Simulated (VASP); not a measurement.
```
CrRh3
1.0
    3.79055     0.00000     0.00000
    0.00000     3.79055     0.00000
    0.00000     0.00000     3.79055
Cr Rh
1 3
Direct
  0.00000   0.00000   0.00000
  0.00000   0.50000   0.50000
  0.50000   0.00000   0.50000
  0.50000   0.50000   0.00000
```

Level of theory: LDA (Ceperley-Alder, Perdew-Zunger), VASP's LDA PAW potentials (set 64) (plane waves; VASP). Run with 300 eV cut-off, 9×9×9 Γ-centred mesh, Gaussian smearing of 0.20 eV, potentials Cr_pv Rh_pv.

At this cut-off the stress carries a Pulay error, which pulls relaxed volumes low. The run has a spin-polarised start. Other spin orders were not tried in this run.

Question: Predict the cell moment, energy per atom (σ→0), pressure, band gap (on the k-mesh) with the smallest direct gap where there is one.

Answer: 
```yaml
band gap (on the k-mesh): none (metal, semimetal or under 0.01 eV)
cell_moment: 0.00 μB
energy per atom (σ→0): -9.200 eV/atom
pressure: -18.65 GPa
```

Total energies compare only between runs with the same potentials, cut-off and functional.

The structure comes from a computed database's CrRh3 entry (Pm-3m); how it stands against other phases isn't given here. The cell was not relaxed at this level.
